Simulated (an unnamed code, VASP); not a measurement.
## Cross-check of Ti2NO2 between VASP and the unnamed code

Aim: how closely do two programs agree when they are given the same cell, functional and k mesh? The cell is taken from a series of runs on this material, whose earlier steps may have relaxed, scaled, displaced or heated it; both programs get it as it stands.

Main program and level: unnamed code; plane waves, with VASP 6.6.1 beside it; PBEsol.

### Step 1. Set-up

The cell holds 5 atoms: 1 N, 2 Ti and 2 O. Its edges and angles: a = 2.964 Å, b = 2.964 Å, c = 32.600 Å, α = 90.0°, β = 90.0°, γ = 120.0°. Vacuum lies along c.

### Step 2. VASP: zone-centre phonons, PBEsol

Second derivatives magnify differences that forces hide, and they need a tight electronic threshold.

Lines of VASP's logs that name or quote its potential files are left out.

INCAR reads:

```
SYSTEM = Ti2NO2
PREC = Accurate
ENCUT = 600
EDIFF = 1E-08
NELM = 120
ISMEAR = 1
SIGMA = 0.2
LREAL = .FALSE.
ALGO = Normal
GGA = PS
NBANDS = 26
LASPH = .TRUE.
LORBIT = 11
LWAVE = .FALSE.
LCHARG = .FALSE.
ISIF = 2
IBRION = 8
GGA_COMPAT = .FALSE.
NELMDL = -8
KPAR = 2
```

POSCAR reads:

```
Ti2NO2
1.0
    2.9638609372      0.0000000000      0.0000000000
   -1.4819304686      2.5667788649      0.0000000000
    0.0000000000      0.0000000000     32.6000000000
N Ti O
1 2 2
Direct
    0.0000000000      0.0000000000      0.3067484663
    0.3333333333      0.6666666667      0.3451693486
    0.6666666667      0.3333333333      0.2683275840
    0.6666666667      0.3333333333      0.3741201157
    0.3333333333      0.6666666667      0.2393768169
```

KPOINTS reads:

```
Automatic mesh
0
Gamma
18 18 1
0 0 0
```

The projector-augmented-wave data sets are N, Ti_sv and O (PBE family, release 64).

Started as:

```bash
> mpirun -np 2 vasp_std
```

Numbers of over 12 decimals in the logs are rounded to 6 here.

What it wrote:

```text
[banner, memory and clock lines left out]
running    2 mpi-ranks, on    1 nodes
 distrk:  each k-point on    1 cores,    2 groups
 distr:  one band on    1 cores,    1 groups

 POSCAR found type information on POSCAR N TiO
 POSCAR found :  3 types and       5 ions
|                                                                             |
|               ----> ADVICE to this user running VASP <----                  |
|                                                                             |
|     You enforced a specific xc type in the INCAR file but a different       |
|     [... a line on the potential file left out ...]
|     I HOPE YOU KNOW WHAT YOU ARE DOING!                                     |
|                                                                             |

 LDA part: xc-table for (Slater+PW92), standard interpolation
 POSCAR, INCAR and KPOINTS ok, starting setup
 FFT: planning ... GRIDC
 FFT: planning ... GRID_SOFT
 FFT: planning ... GRID
 WAVECAR not read
 entering main loop
       N       E                     dE             d eps       ncg     rms          rms(c)
DAV:   1     0.514922415439E+03    0.51492E+03   -0.21766E+04  2276   0.151E+03
DAV:   2     0.272433593945E+02   -0.48768E+03   -0.47871E+03  2418   0.424E+02
DAV:   3    -0.535557179501E+02   -0.80799E+02   -0.79796E+02  2818   0.172E+02
DAV:   4    -0.602008887740E+02   -0.66452E+01   -0.66341E+01  3156   0.467E+01
DAV:   5    -0.606449818097E+02   -0.44409E+00   -0.44405E+00  2824   0.894E+00
DAV:   6    -0.606586120301E+02   -0.13630E-01   -0.13630E-01  3004   0.192E+00
DAV:   7    -0.606592735633E+02   -0.66153E-03   -0.66153E-03  2840   0.293E-01
DAV:   8    -0.606592817694E+02   -0.82061E-05   -0.82060E-05  3010   0.442E-02    0.289E+01
DAV:   9    -0.492382022547E+02    0.11421E+02   -0.98674E+01  2482   0.887E+01    0.119E+01
DAV:  10    -0.486137410968E+02    0.62446E+00   -0.22275E+01  2548   0.358E+01    0.829E+00
DAV:  11    -0.483794153186E+02    0.23433E+00   -0.54981E+00  2580   0.203E+01    0.325E+00
DAV:  12    -0.482472298794E+02    0.13219E+00   -0.10372E+00  2724   0.812E+00    0.976E-01
DAV:  13    -0.482531408752E+02   -0.59110E-02   -0.13445E-01  2578   0.321E+00    0.712E-01
DAV:  14    -0.482476594972E+02    0.54814E-02   -0.24398E-02  2572   0.119E+00    0.220E-01
[...]
DAV:  26    -0.482482012866E+02   -0.18401E-05   -0.57240E-08  1880   0.170E-03    0.236E-04
DAV:  27    -0.482482024395E+02   -0.11529E-05   -0.26105E-08  1606   0.833E-04    0.105E-04
DAV:  28    -0.482482028711E+02   -0.43160E-06   -0.24908E-09  1166   0.436E-04    0.959E-05
DAV:  29    -0.482482031584E+02   -0.28725E-06   -0.12727E-09  1002   0.295E-04    0.779E-05
DAV:  30    -0.482482032153E+02   -0.56880E-07   -0.25940E-10   962   0.217E-04    0.474E-05
DAV:  31    -0.482482032575E+02   -0.42209E-07   -0.15494E-10   984   0.132E-04    0.340E-05
DAV:  32    -0.482482032702E+02   -0.12755E-07    0.49004E-11   968   0.113E-04    0.220E-05
DAV:  33    -0.482482032729E+02   -0.26321E-08    0.20018E-10   962   0.585E-05
   1 F= -.48248203E+02 E0= -.48245345E+02  d E =-.857455E-02
 Linear response reoptimize wavefunctions to high precision
DAV:   1    -0.482482032744E+02   -0.15007E-08    0.23805E-10   962   0.289E-05
DAV:   2    -0.482482032744E+02   -0.43656E-10    0.24538E-10   962   0.157E-05
 Linear response DOF=           6
 Linear response progress:
  Degree of freedom:   1/  6
       N       E                     dE             d eps       ncg     rms          rms(c)
RMM:   1    -0.233911340005E+00   -0.23391E+00    0.52639E-02 10589   0.231E+00
RMM:   2    -0.225855995491E+00    0.80553E-02   -0.18266E-02  9348   0.672E-01    0.162E-01
RMM:   3    -0.227673574781E+00   -0.18176E-02   -0.48268E-03 10450   0.275E-01    0.842E-02
RMM:   4    -0.228953170725E+00   -0.12796E-02   -0.14965E-03 10618   0.153E-01    0.273E-02
[...]
RMM:   8    -0.674798250632E+00   -0.39964E-03   -0.82978E-05 19361   0.405E-02    0.631E-03
RMM:   9    -0.674605173283E+00    0.19308E-03   -0.52625E-05 22323   0.222E-02    0.686E-04
RMM:  10    -0.674578710348E+00    0.26463E-04   -0.40797E-05 22536   0.133E-02    0.976E-04
RMM:  11    -0.674588867382E+00   -0.10157E-04   -0.34275E-05 22490   0.786E-03    0.774E-04
RMM:  12    -0.674606242021E+00   -0.17375E-04   -0.26774E-05 22205   0.508E-03    0.343E-04
RMM:  13    -0.674613337077E+00   -0.70951E-05   -0.23266E-05 22608   0.342E-03    0.182E-04
RMM:  14    -0.674617476331E+00   -0.41393E-05   -0.18576E-05 22162   0.235E-03    0.830E-05
RMM:  15    -0.674619053404E+00   -0.15771E-05   -0.15042E-05 22563   0.169E-03    0.259E-05
RMM:  16    -0.674618566533E+00    0.48687E-06   -0.13064E-05 22804   0.125E-03    0.454E-05
RMM:  17    -0.674619741974E+00   -0.11754E-05   -0.10135E-05 21228   0.979E-04    0.132E-05
RMM:  18    -0.674620236013E+00   -0.49404E-06   -0.90108E-06 22482   0.776E-04    0.690E-06
RMM:  19    -0.674620242764E+00   -0.67506E-08   -0.71427E-06 22771   0.631E-04    0.107E-05
RMM:  20    -0.674620422482E+00   -0.17972E-06   -0.66376E-06 21287   0.527E-04    0.777E-06
RMM:  21    -0.674620443398E+00   -0.20915E-07   -0.54960E-06 22537   0.449E-04    0.697E-06
[...]
RMM:  25    -0.674620406558E+00   -0.69849E-07   -0.33497E-06 19309   0.274E-04    0.141E-05
[...]
RMM:   1    -0.949754937224E+00   -0.94975E+00    0.57822E+00  1926   0.116E+02
RMM:   2    -0.915151643497E+00    0.34603E-01   -0.21100E-01  3479   0.368E+00    0.268E-01
RMM:   3    -0.911486923393E+00    0.36647E-02   -0.29435E-02  3865   0.111E+00    0.235E-01
RMM:   4    -0.912759635350E+00   -0.12727E-02   -0.19791E-02  3882   0.695E-01    0.178E-01
RMM:   5    -0.912001043268E+00    0.75859E-03   -0.41649E-03  4000   0.361E-01    0.487E-02
RMM:   6    -0.912359166880E+00   -0.35812E-03   -0.70109E-04  4597   0.169E-01    0.298E-02
RMM:   7    -0.912887089839E+00   -0.52792E-03   -0.30713E-05  4623   0.852E-02    0.992E-03
RMM:   8    -0.913143817612E+00   -0.25673E-03   -0.67241E-05  4742   0.458E-02    0.434E-03
RMM:   9    -0.913199684116E+00   -0.55867E-04    0.89093E-05  4646   0.262E-02    0.247E-03
RMM:  10    -0.913251543775E+00   -0.51860E-04    0.73051E-05  4659   0.161E-02    0.161E-03
RMM:  11    -0.913273306452E+00   -0.21763E-04    0.93903E-05  4698   0.993E-03    0.859E-04
RMM:  12    -0.913271080523E+00    0.22259E-05    0.20698E-06  4648   0.619E-03    0.631E-04
RMM:  13    -0.913276545923E+00   -0.54654E-05    0.34241E-05  4406   0.462E-03    0.314E-04
RMM:  14    -0.913288177167E+00   -0.11631E-04    0.29824E-06  4781   0.270E-03    0.186E-04
[...]
RMM:  21    -0.913292455460E+00    0.20711E-06    0.83585E-07  4541   0.194E-04    0.495E-06
RMM:  22    -0.913292589565E+00   -0.13411E-06    0.75201E-08  4841   0.133E-04    0.453E-06
RMM:  23    -0.913292629770E+00   -0.40205E-07    0.47447E-07  4687   0.930E-05    0.262E-06
RMM:  24    -0.913292632344E+00   -0.25746E-08   -0.12874E-07  4693   0.687E-05    0.231E-06
RMM:  25    -0.913292621873E+00    0.10471E-07    0.17078E-07  4373   0.566E-05    0.851E-07
RMM:  26    -0.913292639888E+00   -0.18014E-07   -0.45555E-08  4913   0.384E-05    0.782E-07
RMM:  27    -0.913292624087E+00    0.15801E-07    0.97405E-08  4671   0.277E-05    0.757E-07
RMM:  28    -0.913292634476E+00   -0.10389E-07    0.38823E-09  4457   0.215E-05    0.729E-07
 first order change of Fermi-energy   0.45291E+01
 force on displaced ion       2 direction 3 :  -0.000   0.000 -28.125
 Linear response progress:
  Degree of freedom:   5/  6
       N       E                     dE             d eps       ncg     rms          rms(c)
RMM:   1    -0.372453396713E+00   -0.37245E+00    0.12703E-01 19259   0.349E+00
RMM:   2    -0.353008005188E+00    0.19445E-01   -0.25803E-02 16049   0.938E-01    0.206E-01
RMM:   3    -0.355605141375E+00   -0.25971E-02   -0.59661E-03 19291   0.343E-01    0.112E-01
RMM:   4    -0.357387419643E+00   -0.17823E-02   -0.18410E-03 20068   0.186E-01    0.352E-02
RMM:   5    -0.357869322588E+00   -0.48190E-03   -0.45661E-04 21401   0.846E-02    0.893E-03
RMM:   6    -0.357825283721E+00    0.44039E-04   -0.97762E-05 21256   0.390E-02    0.806E-03
RMM:   7    -0.357812176989E+00    0.13107E-04   -0.24778E-05 21281   0.214E-02    0.368E-03
RMM:   8    -0.357807595482E+00    0.45815E-05   -0.88865E-06 21532   0.123E-02    0.150E-03
RMM:   9    -0.357812788653E+00   -0.51932E-05   -0.54921E-06 21739   0.734E-03    0.634E-04
RMM:  10    -0.357813705397E+00   -0.91674E-06   -0.14236E-06 22394   0.428E-03    0.320E-04
RMM:  11    -0.357813981315E+00   -0.27592E-06   -0.31119E-06 22400   0.249E-03    0.138E-04
RMM:  12    -0.357813169945E+00    0.81137E-06   -0.48578E-07 22216   0.150E-03    0.435E-05
RMM:  13    -0.357813111002E+00    0.58943E-07   -0.82475E-07 22579   0.914E-04    0.698E-05
RMM:  14    -0.357813133883E+00   -0.22881E-07   -0.18922E-08 22164   0.555E-04    0.213E-05
RMM:  15    -0.357813164030E+00   -0.30148E-07   -0.26197E-07 22578   0.343E-04    0.153E-05
RMM:  16    -0.357813137682E+00    0.26348E-07   -0.58671E-08 22227   0.209E-04    0.121E-05
RMM:  17    -0.357813115370E+00    0.22312E-07   -0.94368E-08 22218   0.130E-04    0.377E-06
RMM:  18    -0.357813104762E+00    0.10608E-07   -0.29938E-08 22778   0.806E-05    0.200E-06
RMM:  19    -0.357813109077E+00   -0.43150E-08   -0.36842E-08 22030   0.496E-05    0.264E-06
 first order change of Fermi-energy  -0.31185E-04
 force on displaced ion       4 direction 1 :  -5.198   0.003   0.000
 Linear response progress:
  Degree of freedom:   6/  6
       N       E                     dE             d eps       ncg     rms          rms(c)
RMM:   1    -0.420496233078E+00   -0.42050E+00    0.12428E-01  4181   0.332E+00
RMM:   2    -0.400225676919E+00    0.20271E-01   -0.19673E-02  3529   0.869E-01    0.311E-01
RMM:   3    -0.401910982242E+00   -0.16853E-02   -0.62781E-03  3920   0.382E-01    0.200E-01
RMM:   4    -0.402889470302E+00   -0.97849E-03   -0.36993E-03  3781   0.435E-01    0.254E-01
RMM:   5    -0.402481256471E+00    0.40821E-03   -0.21486E-03  3485   0.243E-01    0.537E-02
RMM:   6    -0.402470391142E+00    0.10865E-04   -0.92508E-04  4143   0.109E-01    0.256E-02
RMM:   7    -0.402246345846E+00    0.22405E-03   -0.43465E-04  4272   0.584E-02    0.147E-02
RMM:   8    -0.402171087561E+00    0.75258E-04   -0.15509E-04  4616   0.303E-02    0.130E-02
RMM:   9    -0.402128350969E+00    0.42737E-04   -0.16555E-04  4396   0.178E-02    0.713E-03
RMM:  10    -0.402077766612E+00    0.50584E-04   -0.49856E-05  4146   0.156E-02    0.316E-03
RMM:  11    -0.402090584044E+00   -0.12817E-04   -0.59260E-05  4408   0.711E-03    0.977E-04
RMM:  12    -0.402066661462E+00    0.23923E-04   -0.32436E-05  4108   0.544E-03    0.801E-04
RMM:  13    -0.402050427693E+00    0.16234E-04   -0.10360E-05  4371   0.352E-03    0.519E-04
RMM:  14    -0.402043163444E+00    0.72642E-05   -0.12091E-05  4380   0.212E-03    0.452E-04
[...]
RMM:  18    -0.402036640882E+00    0.28062E-06   -0.27333E-06  4615   0.411E-04    0.993E-05
RMM:  19    -0.402036640783E+00    0.99091E-10   -0.14367E-06  4335   0.280E-04    0.160E-05
RMM:  20    -0.402036453928E+00    0.18685E-06   -0.82310E-07  4678   0.159E-04    0.111E-05
RMM:  21    -0.402036418955E+00    0.34974E-07   -0.61320E-07  4165   0.127E-04    0.671E-06
RMM:  22    -0.402036362034E+00    0.56921E-07   -0.45224E-07  4525   0.784E-05    0.400E-06
RMM:  23    -0.402036343592E+00    0.18442E-07   -0.20133E-07  4231   0.548E-05    0.286E-06
RMM:  24    -0.402036342393E+00    0.11995E-08   -0.12067E-07  4430   0.367E-05    0.351E-06
RMM:  25    -0.402036337798E+00    0.45945E-08   -0.72926E-08  4434   0.245E-05    0.108E-06
 first order change of Fermi-energy  -0.31832E+01
 force on displaced ion       4 direction 3 :  -0.000  -0.000 -16.620
 Linear response finished
```

(Continued in part 2 of 3.)

[Lines on the potential files, build, host, timing and source positions are cut from VASP's logs without a mark.]

[Logs are printed without paths, hosts, clocks, repeated set-up lines and the standing remarks that a program may print on its own settings, such as how far it seeks lower states.]

[Hosts, paths, dates, database ids (printed as entryN), source tags and the programs' standing remarks are cut or masked in the printed files.]

[VASP runs that did not converge can be left out without a line of their own.]
